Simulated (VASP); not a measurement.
OSZICAR of a VASP run on Ir (fcc):

**OSZICAR**
```
       N       E                     dE             d eps       ncg     rms          rms(c)
DAV:   1     0.375669850575E+02    0.37567E+02   -0.33654E+03    48   0.770E+02
DAV:   2    -0.446349913509E+01   -0.42030E+02   -0.41011E+02    48   0.184E+02
DAV:   3    -0.488512773210E+01   -0.42163E+00   -0.41025E+00    48   0.231E+01
DAV:   4    -0.488961298909E+01   -0.44853E-02   -0.44833E-02    80   0.235E+00
DAV:   5    -0.488961498465E+01   -0.19956E-05   -0.19953E-05    48   0.465E-02    0.235E+01
DAV:   6    -0.443034510839E+01    0.45927E+00   -0.45690E+00    48   0.167E+01    0.176E+01
DAV:   7    -0.437083838277E+01    0.59507E-01   -0.48053E-02    48   0.352E+00    0.102E+01
DAV:   8    -0.435495308458E+01    0.15885E-01   -0.42857E-02    48   0.323E+00    0.118E+00
DAV:   9    -0.435337172015E+01    0.15814E-02   -0.57259E-03    48   0.115E+00    0.830E-02
DAV:  10    -0.435336404341E+01    0.76767E-05   -0.21541E-05    56   0.689E-02    0.242E-02
DAV:  11    -0.435336218800E+01    0.18554E-05   -0.14040E-05    48   0.577E-02    0.334E-03
DAV:  12    -0.435336224410E+01   -0.56093E-07   -0.36351E-08    24   0.248E-03
   1 F= -.43533622E+01 E0= -.43439789E+01  d E =-.281499E-01
```

Q: Which electronic solver shows in the log?

A: It is blocked Davidson (ALGO = Normal, or the opening steps of other solvers). The INCAR had ALGO = Normal.

Q: Can the final energy be trusted as converged?

A: Only as far as self-consistency goes. The electronic loop converged, but the 2×2×2 k-mesh is far too coarse for a metal, so the energy itself can't be trusted. The loop ran with EDIFF = 1E-6, NELM = 100 (PBE GGA, plane waves, VASP's PBE PAW potentials (set 64)).

The compound is Ir in the fcc structure. The cell was not relaxed at this level. The k-mesh is coarse (spacing up to 1.39 per Å, 2π included), so the numbers are not converged in it. The run is one of a series of settings (KPOINTS 2×2×2 Γ-centred mesh against the base run), some of them coarse on purpose.
